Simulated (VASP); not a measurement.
VASP runs on AuZn (CsCl type) share one base input (PBE GGA, plane waves, VASP's PBE PAW potentials (set 64)) and change the settings named in each case.

### POSCAR
```
AuZn
1
    3.1545170000     0.0000000000     0.0000000000
    0.0000000000     3.0999130000     0.0000000000
    0.0000000000     0.0000000000     3.1546490000
Zn Au
1 1
Direct
  0.5000000000   0.5000000000   0.5000000000
  0.0200470000   0.0000000000   0.0000000000
```

File KPOINTS:
```
Automatic mesh
0
gamma
10 11 10
0 0 0
```

**INCAR**
```
SYSTEM=AuZn
PREC=Accurate; ENCUT=400; LREAL=.FALSE.
LASPH=.TRUE.
EDIFF=1E-6; NELM=100; ALGO=Normal
LMAXMIX=6
ISMEAR=1; SIGMA=0.1
GGA=PE
ISIF=2
LWAVE=.FALSE.; LCHARG=.FALSE.
```

POTCAR, in this order: Zn Au (PBE.64 set). Program: vasp_std.

```
change        pressure (GPa)  electronic steps
------------  --------------  ----------------
base run                6.24                11
EDIFF = 1E-2            4.56                 8
EDIFF = 1E-3            6.12                 9
EDIFF = 1E-4            5.83                 9
EDIFF = 1E-5            6.24                11
EDIFF = 1E-8            6.36                15
```
 Unless said otherwise, spin-orbit coupling is left out, though it shifts the bands of the heavy elements here.

Left out are runs that ran out of time, are held back, or changed the cell or the kind of run, fixed moments of cells without a moment, rows past the twelfth, gaps on odd meshes, pressures of charged cells and columns that move by less than the noise.

The compound is AuZn in the CsCl type structure. The cell was not relaxed at this level, it is distorted from the ideal structure. The electron count is odd and the run is not spin-polarised, which forces a metal.
